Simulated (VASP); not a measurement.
Computed with HSE06 screened hybrid, VASP's PBE PAW potentials (set 64) (plane waves; VASP).

VASP input:

### POSCAR
```
InGe63
11.5673960
  0.9999999587   0.0000000000   0.0000000000
  0.0000000000   0.9999999587   0.0000000000
  0.0000000000   0.0000000000   0.9999999587
Ge In
63 1
Cart
  0.5000610769   0.0000856054   0.0001866955
  0.6258751888   0.1241086946   0.1243265243
  0.7498685956   0.2500080347   0.9997385005
  0.8759902894   0.3740093147   0.1241169724
  0.7498017420   0.9994741200   0.2502876793
  0.8760200752   0.1240293262   0.3740419384
  0.0000126203   0.9999844816   0.9999718899
  0.1248837262   0.1248844334   0.1248905945
  0.2503478035   0.2502040188   0.0006979068
  0.3757482067   0.3756198600   0.1248221072
  0.4999715932   0.4999336515   0.0000903650
  0.6244045733   0.6244033578   0.1244376890
  0.7498479880   0.7498780613   0.0004215023
  0.8751208507   0.8751349900   0.1248930885
  0.2503531262   0.0007827369   0.2503447964
  0.3758121375   0.1249386253   0.3757323158
  0.4998271898   0.2487806839   0.2487244130
  0.6323218962   0.3686258747   0.3684142773
  0.7518637590   0.5008314805   0.2482628124
  0.8754317376   0.6245288334   0.3757684267
  0.5000096365   0.0000424840   0.4999459502
  0.6243120847   0.1246360658   0.6243117929
  0.7518338400   0.2483504314   0.5006417065
  0.8756836444   0.3755427775   0.6244278041
  0.7497909925   0.0005686160   0.7497129446
  0.8751196876   0.1248198702   0.8751377772
  0.9999885229   0.5000203921   0.0002589980
  0.1240372226   0.6259135080   0.1241902031
  0.2500438347   0.7499876664   0.9997983364
  0.3740495837   0.8761526517   0.1241270007
  0.0006446125   0.2502500870   0.2502732297
  0.1247706275   0.3757196515   0.3756079158
  0.2484718765   0.4995802926   0.2483639922
  0.3680206564   0.6324968384   0.3678979478
  0.5008187628   0.7519042321   0.2481766817
  0.6244949483   0.8753484204   0.3758198707
  0.9999320545   0.9999429193   0.5000144259
  0.1240478934   0.1239559363   0.6258649163
  0.2483883755   0.2485058059   0.4996876746
  0.3669831459   0.3678957895   0.6334183023
  0.6320712039   0.6317627571   0.6329865066
  0.7513846033   0.7513048809   0.4998182436
  0.8757838746   0.8759523555   0.6258652589
  0.2501728437   0.9995591697   0.7498124178
  0.3740512491   0.1239371027   0.8760984177
  0.5005752547   0.2482469017   0.7519222320
  0.6244381676   0.3754740446   0.8757049260
  0.7520623315   0.4990999648   0.7521263513
  0.8761575062   0.6260046932   0.8761246222
  0.9995566800   0.7498782793   0.2502556876
  0.1240395865   0.8761653841   0.3740202531
  0.0000517814   0.4999890545   0.4998851213
  0.1243679391   0.6245710828   0.6242739355
  0.2482096003   0.7519352167   0.5006134338
  0.3756611273   0.8755269101   0.6244136079
  0.9996373925   0.2500257005   0.7498675274
  0.1237886756   0.3739119937   0.8763462975
  0.2476665407   0.5011071132   0.7523808238
  0.3755805120   0.6245892241   0.8758004272
  0.4993637668   0.7518577703   0.7519872042
  0.6260036447   0.8761755556   0.8760798823
  0.0003511323   0.7499625458   0.7497491625
  0.1248677500   0.8751379784   0.8750963067
  0.4989963351   0.4998443777   0.5011971058
```

INCAR:
```
GGA = PE
ISIF = 0
AEXX = 0.25
HFSCREEN = 0.2
SIGMA = 0.05   # width (eV)
NELECT = 254.0
ISMEAR = 0   # Gaussian
ISYM = 0
PRECFOCK = Fast
LMAXMIX = 4
EDIFF = 1E-5   # SCF stop (eV)
LREAL = Auto   # projection in real space or not
LWAVE = F
LASPH = T   # aspherical one-centre terms
LCHARG = F
NELM = 50
SYSTEM = InGe63
ALGO = Normal
LHFCALC = T
ENCUT = 400
PREC = Normal
NELMIN = 4
```

**KPOINTS**
```
Automatic mesh
0
Gamma
1 1 1
0 0 0
```

POTCAR, in this order: Ge In (PBE.64 set). Program: vasp_gam. Read from the step before: WAVECAR.

What VASP printed:

File OSZICAR:
```
       N       E                     dE             d eps       ncg     rms          rms(c)
DAV:   1    -0.333350846514E+03   -0.33335E+03   -0.21710E+01   320   0.115E+01    0.706E+00
DAV:   2    -0.333664342048E+03   -0.31350E+00   -0.53732E-01   344   0.107E+00    0.467E+00
DAV:   3    -0.333626336981E+03    0.38005E-01   -0.50551E-02   360   0.352E-01    0.276E+00
DAV:   4    -0.333609338039E+03    0.16999E-01   -0.15675E-02   360   0.175E-01    0.161E+00
DAV:   5    -0.333605973622E+03    0.33644E-02   -0.13637E-02   344   0.103E-01    0.944E-01
DAV:   6    -0.333611247297E+03   -0.52737E-02   -0.20067E-02   352   0.891E-02    0.588E-01
DAV:   7    -0.333621140523E+03   -0.98932E-02   -0.27098E-02   352   0.902E-02    0.440E-01
DAV:   8    -0.333634220613E+03   -0.13080E-01   -0.30676E-02   352   0.106E-01    0.410E-01
DAV:   9    -0.333644461288E+03   -0.10241E-01   -0.22218E-02   352   0.126E-01    0.367E-01
DAV:  10    -0.333646439293E+03   -0.19780E-02   -0.13469E-02   352   0.117E-01    0.278E-01
DAV:  11    -0.333646770350E+03   -0.33106E-03   -0.10887E-02   344   0.904E-02    0.202E-01
DAV:  12    -0.333647766884E+03   -0.99653E-03   -0.99525E-03   352   0.695E-02    0.160E-01
DAV:  13    -0.333649156447E+03   -0.13896E-02   -0.10142E-02   336   0.631E-02    0.144E-01
DAV:  14    -0.333650753316E+03   -0.15969E-02   -0.10734E-02   352   0.627E-02    0.141E-01
DAV:  15    -0.333652482013E+03   -0.17287E-02   -0.11363E-02   336   0.644E-02    0.145E-01
DAV:  16    -0.333654272012E+03   -0.17900E-02   -0.11746E-02   360   0.663E-02    0.150E-01
DAV:  17    -0.333656033519E+03   -0.17615E-02   -0.11700E-02   336   0.673E-02    0.155E-01
DAV:  18    -0.333657668937E+03   -0.16354E-02   -0.11115E-02   352   0.662E-02    0.158E-01
DAV:  19    -0.333659093642E+03   -0.14247E-02   -0.10053E-02   336   0.631E-02    0.158E-01
DAV:  20    -0.333660256244E+03   -0.11626E-02   -0.86463E-03   360   0.586E-02    0.154E-01
DAV:  21    -0.333661143093E+03   -0.88685E-03   -0.70845E-03   344   0.530E-02    0.147E-01
DAV:  22    -0.333661776140E+03   -0.63305E-03   -0.55410E-03   352   0.469E-02    0.136E-01
DAV:  23    -0.333662198219E+03   -0.42208E-03   -0.41485E-03   352   0.408E-02    0.123E-01
DAV:  24    -0.333662460308E+03   -0.26209E-03   -0.29783E-03   344   0.349E-02    0.109E-01
DAV:  25    -0.333662610846E+03   -0.15054E-03   -0.20553E-03   352   0.294E-02    0.943E-02
DAV:  26    -0.333662689529E+03   -0.78683E-04   -0.13649E-03   352   0.245E-02    0.797E-02
DAV:  27    -0.333662725526E+03   -0.35998E-04   -0.87289E-04   344   0.202E-02    0.660E-02
DAV:  28    -0.333662738371E+03   -0.12844E-04   -0.53826E-04   344   0.164E-02    0.536E-02
DAV:  29    -0.333662740062E+03   -0.16918E-05   -0.31925E-04   336   0.131E-02    0.427E-02
DAV:  30    -0.333662737143E+03    0.29193E-05   -0.18022E-04   264   0.103E-02    0.336E-02
DAV:  31    -0.333662733076E+03    0.40674E-05   -0.10157E-04   208   0.885E-03    0.257E-02
DAV:  32    -0.333662729683E+03    0.33926E-05   -0.53993E-05   176   0.696E-03
   1 F= -.33366273E+03 E0= -.33365930E+03  d E =-.685077E-02
```

OUTCAR:
```
------------------------ aborting loop because EDIFF is reached ----------------------------------------
  volume of cell :     1547.77
      direct lattice vectors                 reciprocal lattice vectors
    11.567395522  0.000000000  0.000000000     0.086449884  0.000000000  0.000000000
     0.000000000 11.567395522  0.000000000     0.000000000  0.086449884  0.000000000
     0.000000000  0.000000000 11.567395522     0.000000000  0.000000000  0.086449884
 POSITION                                       TOTAL-FORCE (eV/Angst)
 -----------------------------------------------------------------------------------
      5.78440      0.00099      0.00216        -0.003581      0.004169     -0.005865
      7.23975      1.43561      1.43813        -0.112246     -0.018740     -0.000793
      8.67403      2.89194     11.56437         0.021558     -0.039485      0.042024
     10.13293      4.32631      1.43571         0.026935      0.228806     -0.017466
      8.67325     11.56131      2.89518         0.017995      0.045627     -0.008239
     10.13327      1.43470      4.32669         0.001656     -0.012533      0.123281
      0.00015     11.56722     11.56707        -0.001065      0.001294      0.002615
      1.44458      1.44459      1.44466         0.055575      0.052702      0.054037
      2.89587      2.89421      0.00807        -0.026273     -0.040260     -0.042984
      4.34643      4.34494      1.44387        -0.053437     -0.092452      0.042756
      5.78337      5.78293      0.00105         0.001385      0.004411     -0.003828
      7.22273      7.22272      1.43942         0.062098      0.098366      0.051117
      8.67379      8.67414      0.00488         0.023795      0.043969     -0.039151
     10.12287     10.12303      1.44469        -0.046282     -0.051301      0.050267
      2.89593      0.00905      2.89584        -0.018001     -0.041197     -0.010897
      4.34717      1.44521      4.34624        -0.050796      0.077308     -0.045424
      5.78170      2.87774      2.87709         0.159524     -0.025100     -0.033890
      7.31432      4.26404      4.26159        -0.151031      0.320373      0.142758
      8.69711      5.79332      2.87175         0.055090     -0.385888     -0.057457
     10.12647      7.22417      4.34666        -0.046332      0.091775     -0.060657
      5.78381      0.00049      5.78307         0.000009      0.001530      0.001459
      7.22167      1.44171      7.22166         0.051150      0.081460      0.051937
      8.69676      2.87277      5.79112         0.024293     -0.012882     -0.169730
     10.12938      4.34405      7.22300        -0.047487     -0.096292      0.059123
      8.67313      0.00658      8.67223         0.000563     -0.039007      0.013440
     10.12286      1.44384     10.12307        -0.050248      0.052892     -0.050201
     11.56726      5.78393      0.00300        -0.006803      0.001339     -0.006107
      1.43479      7.24019      1.43656        -0.024847     -0.232320     -0.029174
      2.89236      8.67540     11.56506        -0.018672      0.036860      0.036715
      4.32678     10.13480      1.43583         0.127629      0.007096      0.010665
      0.00746      2.89474      2.89501        -0.042781     -0.046180     -0.022833
      1.44327      4.34610      4.34481         0.050094     -0.099910     -0.054644
      2.87417      5.77884      2.87292        -0.072955      0.394971     -0.074863
      4.25704      7.31634      4.25562         0.128899     -0.334212      0.132766
      5.79317      8.69757      2.87076        -0.176753      0.012279     -0.020550
      7.22378     10.12550      4.34726         0.050190     -0.083105     -0.054644
     11.56661     11.56674      5.78386        -0.003068      0.006840     -0.008673
      1.43491      1.43385      7.23963         0.005579     -0.015893     -0.124174
      2.87321      2.87457      5.78009        -0.041268     -0.035313      0.164754
      4.24504      4.25560      7.32700         0.126179      0.295899     -0.127289
      7.31142      7.30785      7.32201        -0.122306     -0.318315     -0.141574
      8.69156      8.69064      5.78160         0.033247      0.027894      0.157395
     10.13054     10.13249      7.23963        -0.001325      0.008291     -0.117877
      2.89385     11.56230      8.67338        -0.001812      0.042246      0.004335
      4.32680      1.43363     10.13418         0.135181     -0.011559     -0.004940
      5.79035      2.87157      8.69778        -0.170309     -0.026843      0.030484
      7.22312      4.34326     10.12963         0.063243     -0.101210     -0.051847
      8.69940      5.77329      8.70014         0.066281      0.398921      0.061524
     10.13486      7.24124     10.13448         0.032656     -0.237415      0.027681
     11.56227      8.67414      2.89481         0.036091      0.051819     -0.020981
      1.43482     10.13495      4.32644         0.005926      0.015650      0.130899
      0.00060      5.78357      5.78237        -0.001439      0.002559      0.005235
      1.43861      7.22466      7.22122         0.053998      0.093329      0.065433
      2.87114      8.69793      5.79079        -0.026374      0.026978     -0.177235
      4.34542     10.12757      7.22284        -0.046154     -0.079583      0.049431
     11.56320      2.89215      8.67401         0.038994     -0.031920      0.022902
      1.43191      4.32519     10.13704        -0.020874      0.243895      0.030593
      2.86486      5.79650      8.70309        -0.075388     -0.399749      0.073964
      4.34449      7.22487     10.13073        -0.063353      0.095558     -0.049374
      5.77634      8.69704      8.69853         0.168825      0.030533      0.030183
      7.24123     10.13507     10.13396        -0.125178      0.017159     -0.002450
      0.00406      8.67511      8.67265        -0.033195      0.037375      0.020944
      1.44439     10.12307     10.12259         0.052938     -0.056253     -0.050672
      5.77209      5.78190      5.79755         0.004058      0.012745     -0.004235
 -----------------------------------------------------------------------------------
    total drift:                               -0.031458     -0.011219      0.033300
  FREE ENERGIE OF THE ION-ELECTRON SYSTEM (eV)
  ---------------------------------------------------
  free  energy   TOTEN  =      -333.6627296831 eV

  energy  without entropy=     -333.6558789152  energy(sigma->0) =     -333.65930430

  exchange ACFDT corr.  =         0.00000000  see jH, gK, PRB 81, 115126
```
(Selected blocks of OUTCAR.)

The cell is charged, with a uniform compensating background. The supercell is sampled at Γ alone, which is coarse: total energies, pressure and levels can be off, energies of defects by several tenths of an eV.

The cell is a supercell with a defect, built from Ge (diamond): In_Ge, charge +1. The cell's shape comes from a PBE relaxation. The run is not spin-polarised, so no state with unpaired spins was tried.
